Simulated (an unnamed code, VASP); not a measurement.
**Cu6Ru in VASP and in the unnamed code**

```
Cu Ru
1.0
    -3.43332    3.43332    3.43332
     3.43332   -3.43332    3.43332
     3.43332    3.43332   -3.43332
Cu Ru
6 1
Direct
  0.00000 0.33656 0.33656
  0.00000 0.66344 0.66344
  0.33656 0.00000 0.33656
  0.66344 0.00000 0.66344
  0.33656 0.33656 0.00000
  0.66344 0.66344 0.00000
  0.00000 0.00000 0.00000
```

Change from the starting cell: species swapped into the RhF6 type (Im-3m, No. 229).

Alike in both runs: functional PBE; k mesh 4 × 4 × 4; occupations gaussian, width 0.1 eV; no spin polarisation.

The unnamed code relaxed the structure, and its values are those at the end. VASP's run is a single point on that final structure, the one shown.

```csv
,VASP,unnamed code
version,VASP 6.6.1,unnamed code
potentials or method,"VASP PAW PBE potentials, release 64 (Cu, Ru_pv)","scalar-relativistic, plane waves, PAW"
plane-wave cutoff (eV),520,420
valence electrons in the cell,80,130
```

|  | VASP | unnamed code | unnamed code less VASP |
| --- | --- | --- | --- |
| gap on the k mesh at the Fermi level (eV) | none | none | - |
| pressure (GPa) | 0.2 | 0.0 | -0.19 |
| rms of the force components (eV/Å) | 0.004 | 0.002 | -0.0021 |

A gap of «none» marks a metal or a gap that the smearing closes. The two sets of potentials don't hold the same shells in valence.

How long it took:

|  | VASP | unnamed code |
| --- | --- | --- |
| wall time | not given | 82 s |
| run on | 1 core | 1 thread |
| processor | Intel Xeon 6975P-C (Granite Rapids) | AMD EPYC 7R43 (Zen 3) |
| launch command | `mpirun -np 1 vasp_std > vasp.out` | `dft run input.yaml --threads 1 --pin off --max-ram 2048MiB --backend cpu --events-out ev --progress --plain --runs-dir out` |

Each time is that of a single run on a host shared with other jobs, which can slow it. The unnamed code's time covers its whole relaxation, of 10 steps. The unnamed code was a development build. These times show the scale of the cost.
